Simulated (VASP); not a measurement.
Calculation: PBE GGA, VASP's PBE PAW potentials (set 64) (plane waves; VASP).

VASP input:

**INCAR**
```
SYSTEM = Zn
PREC = Accurate
ENCUT = 400
EDIFF = 1E-6
NELM = 100
ALGO = Normal
LREAL = .FALSE.
LASPH = .TRUE.
ISMEAR = 1
SIGMA = 0.1
GGA = PE
LMAXMIX = 4
LWAVE = .FALSE.
LCHARG = .FALSE.
IBRION = 2
ISIF = 3
NSW = 60
EDIFFG = -0.01
```

### KPOINTS
```
Automatic mesh
0
Gamma
14 14 7
0 0 0
```

### POSCAR
```
Zn
1.0
  1.3300000000  -2.3036280000   0.0000000000
  1.3300000000   2.3036280000   0.0000000000
  0.0000000000   0.0000000000   4.9500000000
Zn
2
Cartesian
  1.3300000000   0.7678775358   1.2375000000
  1.3300000000  -0.7678775358   3.7125000000
```

POTCAR, in this order: Zn (PBE.64 set). Program: vasp_std.

Output

**OUTCAR**
```
 ion  position               nearest neighbor table
   1  0.333  0.667  0.250-   2 2.91   2 2.91   2 2.91   2 2.91   2 2.91   2 2.91
   2  0.667  0.333  0.750-   1 2.91   1 2.91   1 2.91   1 2.91   1 2.91   1 2.91
  LATTYP: Found a hexagonal cell.
 ALAT       =     2.6600003689
 C/A-ratio  =     1.8609019976
 Subroutine PRICEL returns:
 Original cell was already a primitive cell.
 Subroutine GETGRP returns: Found 24 space group operations
The static configuration has the point symmetry D_3d.
 The point group associated with its full space group is D_6h.
The dynamic configuration has the point symmetry D_3d.
 Subroutine INISYM returns: Found 24 space group operations
 Subroutine IBZKPT returns following result:
 Found     96 irreducible k-points:

 Following reciprocal coordinates:
            Coordinates               Weight
  0.000000  0.000000  0.000000      1.000000
  0.071429 -0.000000  0.000000      6.000000
  0.142857 -0.000000  0.000000      6.000000
  0.214286 -0.000000  0.000000      6.000000
  0.285714  0.000000  0.000000      6.000000
  0.357143 -0.000000  0.000000      6.000000
  0.428571 -0.000000  0.000000      6.000000
  0.500000 -0.000000  0.000000      3.000000
  0.071429  0.071429  0.000000      6.000000
  0.142857  0.071429  0.000000     12.000000
  0.214286  0.071429  0.000000     12.000000
  0.285714  0.071429  0.000000     12.000000
  0.357143  0.071429  0.000000     12.000000
  0.428571  0.071429  0.000000     12.000000
  0.142857  0.142857  0.000000      6.000000
  0.214286  0.142857  0.000000     12.000000
  0.285714  0.142857  0.000000     12.000000
  0.357143  0.142857  0.000000     12.000000
  0.428571  0.142857  0.000000      6.000000
  0.214286  0.214286  0.000000      6.000000
  0.285714  0.214286  0.000000     12.000000
  0.357143  0.214286  0.000000     12.000000
...
```

### OSZICAR
```
       N       E                     dE             d eps       ncg     rms          rms(c)
DAV:   1     0.852513539470E+02    0.85251E+02   -0.10990E+04  3152   0.200E+03
DAV:   2    -0.962929365392E-01   -0.85348E+02   -0.84291E+02  3184   0.275E+02
DAV:   3    -0.240794483047E+01   -0.23117E+01   -0.23090E+01  3912   0.562E+01
DAV:   4    -0.241410355830E+01   -0.61587E-02   -0.61585E-02  3632   0.295E+00
DAV:   5    -0.241411311839E+01   -0.95601E-05   -0.95603E-05  3760   0.942E-02    0.404E+00
DAV:   6    -0.221746604430E+01    0.19665E+00   -0.97017E-01  3168   0.219E+01    0.303E+00
DAV:   7    -0.220827940032E+01    0.91866E-02   -0.29259E-02  3888   0.318E+00    0.156E+00
DAV:   8    -0.220372044493E+01    0.45590E-02   -0.17138E-03  4120   0.700E-01    0.466E-02
DAV:   9    -0.220372470046E+01   -0.42555E-05   -0.26335E-04  4272   0.246E-01    0.332E-02
DAV:  10    -0.220372730697E+01   -0.26065E-05   -0.26198E-05  3416   0.728E-02    0.277E-03
DAV:  11    -0.220372707672E+01    0.23024E-06   -0.13489E-07  2072   0.422E-03
   1 F= -.22037271E+01 E0= -.22035286E+01  d E =-.220373E+01
       N       E                     dE             d eps       ncg     rms          rms(c)
DAV:   1    -0.223052799121E+01   -0.26801E-01   -0.42113E-01  3664   0.817E+00    0.103E+00
DAV:   2    -0.221305544559E+01    0.17473E-01   -0.45256E-02  3712   0.452E+00    0.514E-01
DAV:   3    -0.220801040282E+01    0.50450E-02   -0.30833E-03  4176   0.973E-01    0.232E-01
DAV:   4    -0.220692966289E+01    0.10807E-02   -0.15092E-03  4392   0.621E-01    0.356E-02
DAV:   5    -0.220694510268E+01   -0.15440E-04   -0.23662E-04  3472   0.209E-01    0.125E-02
DAV:   6    -0.220694308258E+01    0.20201E-05   -0.23080E-05  3408   0.923E-02    0.285E-03
DAV:   7    -0.220694286432E+01    0.21826E-06   -0.68172E-07  1832   0.170E-02
   2 F= -.22069429E+01 E0= -.22070627E+01  d E =-.321579E-02
       N       E                     dE             d eps       ncg     rms          rms(c)
DAV:   1    -0.242151112753E+01   -0.21457E+00   -0.38346E+00  3592   0.245E+01    0.315E+00
DAV:   2    -0.226350434203E+01    0.15801E+00   -0.43108E-01  3640   0.138E+01    0.157E+00
DAV:   3    -0.221791718542E+01    0.45587E-01   -0.29876E-02  4056   0.318E+00    0.725E-01
DAV:   4    -0.220740394474E+01    0.10513E-01   -0.14366E-02  4544   0.198E+00    0.108E-01
DAV:   5    -0.220757530508E+01   -0.17136E-03   -0.24829E-03  3376   0.714E-01    0.443E-02
DAV:   6    -0.220754765098E+01    0.27654E-04   -0.26754E-04  3368   0.318E-01    0.794E-03
DAV:   7    -0.220754701879E+01    0.63219E-06   -0.83342E-06  3616   0.590E-02
   3 F= -.22075470E+01 E0= -.22073956E+01  d E =-.381994E-02
       N       E                     dE             d eps       ncg     rms          rms(c)
DAV:   1    -0.222660494389E+01   -0.19057E-01   -0.32542E-01  3568   0.743E+00    0.908E-01
DAV:   2    -0.221291445855E+01    0.13690E-01   -0.35462E-02  3776   0.403E+00    0.452E-01
DAV:   3    -0.220899430533E+01    0.39202E-02   -0.22216E-03  4192   0.826E-01    0.203E-01
DAV:   4    -0.220813547586E+01    0.85883E-03   -0.11593E-03  4496   0.558E-01    0.301E-02
DAV:   5    -0.220815067902E+01   -0.15203E-04   -0.18900E-04  3352   0.188E-01    0.105E-02
DAV:   6    -0.220814911572E+01    0.15633E-05   -0.16054E-05  3376   0.770E-02    0.269E-03
DAV:   7    -0.220814923331E+01   -0.11759E-06   -0.54027E-07  1624   0.152E-02
   4 F= -.22081492E+01 E0= -.22080126E+01  d E =-.442216E-02
       N       E                     dE             d eps       ncg     rms          rms(c)
DAV:   1    -0.221703789210E+01   -0.88888E-02   -0.15390E-01  3568   0.508E+00    0.622E-01
DAV:   2    -0.221065973603E+01    0.63782E-02   -0.16629E-02  3784   0.276E+00    0.310E-01
DAV:   3    -0.220883809246E+01    0.18216E-02   -0.10393E-03  4216   0.564E-01    0.139E-01
DAV:   4    -0.220843870171E+01    0.39939E-03   -0.52981E-04  4536   0.378E-01    0.205E-02
DAV:   5    -0.220844549425E+01   -0.67925E-05   -0.83931E-05  3336   0.124E-01    0.709E-03
DAV:   6    -0.220844478821E+01    0.70604E-06   -0.72642E-06  3248   0.516E-02
   5 F= -.22084448E+01 E0= -.22084065E+01  d E =-.471771E-02
       N       E                     dE             d eps       ncg     rms          rms(c)
DAV:   1    -0.222299553969E+01   -0.14550E-01   -0.26252E-01  3576   0.662E+00    0.813E-01
DAV:   2    -0.221214387795E+01    0.10852E-01   -0.28005E-02  3784   0.357E+00    0.405E-01
DAV:   3    -0.220902023297E+01    0.31236E-02   -0.17854E-03  4168   0.732E-01    0.182E-01
DAV:   4    -0.220834472201E+01    0.67551E-03   -0.89957E-04  4472   0.490E-01    0.269E-02
DAV:   5    -0.220835598418E+01   -0.11262E-04   -0.14319E-04  3344   0.160E-01    0.904E-03
DAV:   6    -0.220835491661E+01    0.10676E-05   -0.11566E-05  3328   0.649E-02    0.219E-03
DAV:   7    -0.220835501405E+01   -0.97435E-07   -0.34608E-07  1608   0.119E-02
   6 F= -.22083550E+01 E0= -.22084832E+01  d E =-.462794E-02
       N       E                     dE             d eps       ncg     rms          rms(c)
DAV:   1    -0.221447461787E+01   -0.61197E-02   -0.10652E-01  3568   0.416E+00    0.520E-01
DAV:   2    -0.221006050978E+01    0.44141E-02   -0.11514E-02  3736   0.229E+00    0.260E-01
DAV:   3    -0.220879930267E+01    0.12612E-02   -0.74269E-04  4200   0.483E-01    0.118E-01
DAV:   4    -0.220852797531E+01    0.27133E-03   -0.37001E-04  4504   0.315E-01    0.175E-02
DAV:   5    -0.220853142922E+01   -0.34539E-05   -0.57334E-05  3352   0.103E-01    0.602E-03
DAV:   6    -0.220853099736E+01    0.43186E-06   -0.51454E-06  3056   0.436E-02
   7 F= -.22085310E+01 E0= -.22085796E+01  d E =-.480392E-02
```

File OUTCAR:
```
------------------------ aborting loop because EDIFF is reached ----------------------------------------
  FORCE on cell =-STRESS in cart. coord.  units (eV):
  Direction    XX          YY          ZZ          XY          YZ          ZX
  --------------------------------------------------------------------------------------
  Total       -0.0108412     -0.0108412      0.0009708      0.0000000     -0.0000000      0.0000000
  in kB       -0.5791187     -0.5791189      0.0518572      0.0000000     -0.0000000      0.0000000
  external PRESSURE =      -0.3687935 kB  Pullay stress =       0.0000000 kB
  volume of cell :       29.99
      direct lattice vectors                 reciprocal lattice vectors
     1.335653705 -2.313420509  0.000000000     0.374348529 -0.216130184 -0.000000000
     1.335653705  2.313420509  0.000000000     0.374348529  0.216130184  0.000000000
     0.000000000 -0.000000000  4.853339613    -0.000000000  0.000000000  0.206043689
 POSITION                                       TOTAL-FORCE (eV/Angst)
 -----------------------------------------------------------------------------------
      1.33565      0.77114      1.21333        -0.000000     -0.000000      0.000000
      1.33565     -0.77114      3.64000         0.000000      0.000000      0.000000
 -----------------------------------------------------------------------------------
    total drift:                                0.000000      0.000074      0.000003
  FREE ENERGIE OF THE ION-ELECTRON SYSTEM (eV)
  ---------------------------------------------------
  free  energy   TOTEN  =        -2.2085309974 eV

  energy  without entropy=       -2.2086768173  energy(sigma->0) =       -2.20857960

 reached required accuracy - stopping structural energy minimisation
```
(Selected blocks of OUTCAR.)

### CONTCAR
```
Zn
   1.00000000000000
     1.3356537047491068   -2.3134205093082554    0.0000000000000000
     1.3356537047491068    2.3134205093082554    0.0000000000000000
     0.0000000000000000   -0.0000000000000000    4.8533396133964741
  Zn
     2
Direct
     0.3333330000000032    0.6666669999999968    0.2500000000000000
     0.6666669999999968    0.3333330000000032    0.7500000000000000
```

OUTCAR:
```
 val. band max:        3.1016404052   @ k =   0.1429   0.0714   0.1429

 cond. band min:       3.1941496757   @ k =   0.2143   0.1429   0.0000


 Fermi energy:         3.1931105759

 k-point     1 :       0.0000    0.0000    0.0000
  band No.  band energies     occupation
      1      -7.2953      2.00000
      2      -5.4100      2.00000
      3      -4.6999      2.00000
      4      -4.4921      2.00000
      5      -4.4921      2.00000
      6      -4.4351      2.00000
      7      -4.4351      2.00000
      8      -4.1340      2.00000
      9      -4.1340      2.00000
     10      -3.8972      2.00000
     11      -3.8972      2.00000
     12      -0.3892      2.00000
     13       0.4358      2.00000
     14      17.7014      0.00000
     15      20.3777      0.00000
     16      20.3777      0.00000

 k-point     2 :       0.0714   -0.0000    0.0000
  band No.  band energies     occupation
      1      -7.1452      2.00000
      2      -5.3471      2.00000
      3      -4.6873      2.00000
      4      -4.5040      2.00000
      5      -4.4565      2.00000
      6      -4.4503      2.00000
      7      -4.4019      2.00000
      8      -4.1655      2.00000
      9      -4.1485      2.00000
     10      -3.9806      2.00000
     11      -3.8946      2.00000
     12      -0.1487      2.00000
     13       0.5160      2.00000
     14      17.8595      0.00000
     15      17.9407      0.00000
     16      19.1145      0.00000

 k-point     3 :       0.1429   -0.0000    0.0000
  band No.  band energies     occupation
      1      -6.7050      2.00000
      2      -5.1887      2.00000
      3      -4.6705      2.00000
      4      -4.5279      2.00000
      5      -4.4586      2.00000
      6      -4.3568      2.00000
      7      -4.3080      2.00000
      8      -4.2934      2.00000
      9      -4.1868      2.00000
     10      -4.1308      2.00000
     11      -3.8903      2.00000
     12       0.5083      2.00000
     13       0.7735      2.00000
...
```

The compound is Zn in the hcp structure. This run relaxes it on a single 14×14×7 k-mesh with 0.1 eV smearing. Zinc is soft along c, and its c/a ratio depends strongly on the k-mesh and smearing, so the shortening of c seen here isn't a converged PBE result. Zinc is a metal: the band edges printed are only the levels on this mesh next to the Fermi energy, not a gap. Symmetry was kept, so distortions that lower it aren't found.
